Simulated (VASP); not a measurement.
VASP runs on TePb (space group Fm-3m) share one base input (PBE GGA, plane waves, VASP's PBE PAW potentials (set 64)) and change the settings named in each case.

KPOINTS:
```
kpoints
0
G
 9 9 9
0 0 0
```

**INCAR**
```
SYSTEM = TePb
PREC = Accurate
ENCUT = 300
EDIFF = 1E-6
NELM = 100
ALGO = Normal
LREAL = .FALSE.
LASPH = .TRUE.
ISMEAR = 0
SIGMA = 0.01
GGA = PE
LMAXMIX = 4
LWAVE = .FALSE.
LCHARG = .FALSE.
ISIF = 2
```

### POSCAR
```
TePb
3.2708950
  0.0000000000   1.0000000000   1.0000000000
  1.0000000000   0.0000000000   1.0000000000
  1.0000000000   1.0000000000   0.0000000000
Te Pb
1 1
Direct
  0.0000000000   0.0000000000   0.0000000000
  0.5000000000   0.5000000000   0.5000000000
```

POTCAR, in this order: Te Pb_d (PBE.64 set). Program: vasp_std.

| change | E(σ→0) (eV/atom) | pressure (GPa) | gap on the mesh (eV) |
|---|---|---|---|
| base run | -3.7601 | 0.16 | 0.97 |
| GGA = PS | -4.1211 | -2.14 | 0.91 |
| GGA_COMPAT = .FALSE., LNONCOLLINEAR = .TRUE., LSORBIT = .TRUE., MAGMOM = 0.0 0.0 0.0 0.0 0.0 0.0, program vasp_ncl | -4.0247 | 0.12 | 0.30 |
| KPOINTS 2×2×2 Γ-centred mesh | … | … | … |

Q: Some entries are withheld; supply them.

A: 
- KPOINTS 2×2×2 Γ-centred mesh, E(σ→0) (eV/atom): -2.9789
- KPOINTS 2×2×2 Γ-centred mesh, pressure (GPa): 6.70
- KPOINTS 2×2×2 Γ-centred mesh, gap on the mesh (eV): 0.66

The gap of PbTe lies at L, (0.5, 0, 0). The 9×9×9 mesh misses that point (the base run's band edges are read at (0.444, 0, 0)), so its gaps lie above the band gap at each level. The 2×2×2 mesh contains L but is far too coarse to converge the density, energy or pressure. Energies of different potentials or functionals have different zeros. At this cut-off the stress carries a Pulay error, which pulls relaxed volumes low.

The structure comes from a computed database's TePb entry (Fm-3m); how it stands against other phases isn't given here. The cell was not relaxed at this level, and it may have been scaled.
